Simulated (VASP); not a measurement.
Computed with HSE06 screened hybrid, VASP's PBE PAW potentials (set 64) (plane waves; VASP 6.6.1).

VASP ran on this input.

KPOINTS:
```
K-points
0
Gamma
  1 1 1
0 0 0
```

**POSCAR**
```
Ga37N35
21.1125680
  0.2305886187  -0.3993911976   0.0000000000
  0.2305886187   0.3993911976   0.0000000000
  0.0000000000   0.0000000000   0.4999999991
Ga N
37 35
Cart
  0.0774438107  -0.0450132827   0.1226412591
  0.0763168950   0.0446656033   0.0009950293
  0.0745783940  -0.0428123926   0.3770391661
  0.0763850534   0.0446955478   0.2505454146
  0.1545088732   0.0883054814   0.1226943838
  0.1540339710   0.1775609050   0.0012115536
  0.1513229858   0.0900190468   0.3770882101
  0.1541983842   0.1777234255   0.2497604048
  0.2304729958   0.2217902921   0.1245466217
  0.2306489303   0.3103101189   0.0012114088
  0.2307995003   0.2217890573   0.3756034450
  0.2306302499   0.3100993656   0.2497339827
  0.1534989634  -0.1766580357   0.1226407181
  0.1512664831  -0.0901791912   0.4943164059
  0.1540258274  -0.1804758553   0.3770801213
  0.1413790179  -0.0960050735   0.2612459411
  0.2300531257  -0.0443864749   0.1006452654
  0.2306254108   0.0470394149   0.4943865442
  0.2316487895  -0.0452075756   0.2064223951
  0.2308385294  -0.0444947837   0.3758730862
  0.2306626545   0.0584618664   0.2612013248
  0.3065507889   0.0882774630   0.1226648603
  0.3072381628   0.1775926235   0.0011015918
  0.3101901008   0.0900217751   0.3771305320
  0.3071781307   0.1776012521   0.2497599483
  0.2305361207  -0.3106676467   0.1252572696
  0.2305746495  -0.2225727342   0.0011504460
  0.2307641203  -0.3106366776   0.3757033746
  0.2308011243  -0.2225894412   0.2506748205
  0.3074496729  -0.1765430902   0.1227271638
  0.3098068619  -0.0901151594   0.4944641454
  0.3076363014  -0.1807130680   0.3775990674
  0.3200389444  -0.0959638492   0.2623408846
  0.3833935025  -0.0449515338   0.1227002687
  0.3849707068   0.0447343486   0.0011467538
  0.3872544303  -0.0427798738   0.3776008084
  0.3850180238   0.0445675423   0.2506795025
  0.0777958836  -0.0443699011   0.2185411858
  0.0768532578   0.0442737504   0.0952858693
  0.0750233134  -0.0433360502   0.4692134911
  0.0768030600   0.0444848587   0.3437529864
  0.1542092606   0.0879216219   0.2185567457
  0.1536312691   0.1774899657   0.0952251041
  0.1519531916   0.0897185297   0.4692709424
  0.1540761459   0.1775129834   0.3432275088
  0.2307104529   0.2217971394   0.2189145018
  0.2303955215   0.3105246900   0.0952281283
  0.2306498319   0.2218417757   0.4694511551
  0.2307846882   0.3104134147   0.3432184108
  0.1543473122  -0.1768750746   0.2185392479
  0.1499582855  -0.0908647977   0.0868042535
  0.1537790754  -0.1796340763   0.4692611874
  0.1520929043  -0.0898440738   0.3508445436
  0.2304781904   0.0482418760   0.0869274942
  0.2305445558  -0.0444353946   0.4696034185
  0.2307636919   0.0463499921   0.3508691235
  0.3072043553   0.0878365485   0.2185319324
  0.3073090427   0.1774182686   0.0951531911
  0.3093193727   0.0897063275   0.4693216027
  0.3075092773   0.1774929886   0.3431720674
  0.2306782886  -0.3106527841   0.2193265395
  0.2304906160  -0.2218221645   0.0954019255
  0.2306564414  -0.3106228748   0.4695835083
  0.2308663887  -0.2221296050   0.3438732734
  0.3070392161  -0.1766208004   0.2186884251
  0.3105603065  -0.0906265909   0.0870746864
  0.3074990944  -0.1796677299   0.4696847707
  0.3097710630  -0.0900047693   0.3519409946
  0.3833742752  -0.0444479313   0.2186837431
  0.3842011410   0.0443113150   0.0953694277
  0.3862097409  -0.0433296518   0.4696608144
  0.3847465245   0.0444169192   0.3438866470
```

**INCAR**
```
! general
SYSTEM    =  Ga37N35
PREC      =  Normal
ENCUT     =  400
LREAL     =  Auto
LASPH     =  .True.
ISYM      =  0
NELECT    =  284.0

! electronic loop
EDIFF     =  1E-5
NELM      =  50
NELMIN    =  4
ALGO      =  Normal
LMAXMIX   =  4

! smearing
ISMEAR    =  0
SIGMA     =  0.05

! functional
GGA       =  PE
LHFCALC   =  .True.
AEXX      =  0.25
HFSCREEN  =  0.2
PRECFOCK  =  Fast

! ions
ISIF      =  0

! output
LWAVE     =  .False.
LCHARG    =  .False.
```

POTCAR, in this order: Ga N (PBE.64 set). Program: vasp_gam. Read from the step before: WAVECAR.

Q: What will the output report for the largest plane-wave count and the FFT grid (NGX, NGY, NGZ)?

A: 
* **largest plane-wave count**: 7908
* **FFT grid (NGX, NGY, NGZ)**: 48 × 48 × 54

The cell is a supercell with a defect, built from GaN (wurtzite): Ga_N, charge +2. The cell's shape comes from a PBE relaxation. The run is not spin-polarised, so no state with unpaired spins was tried.
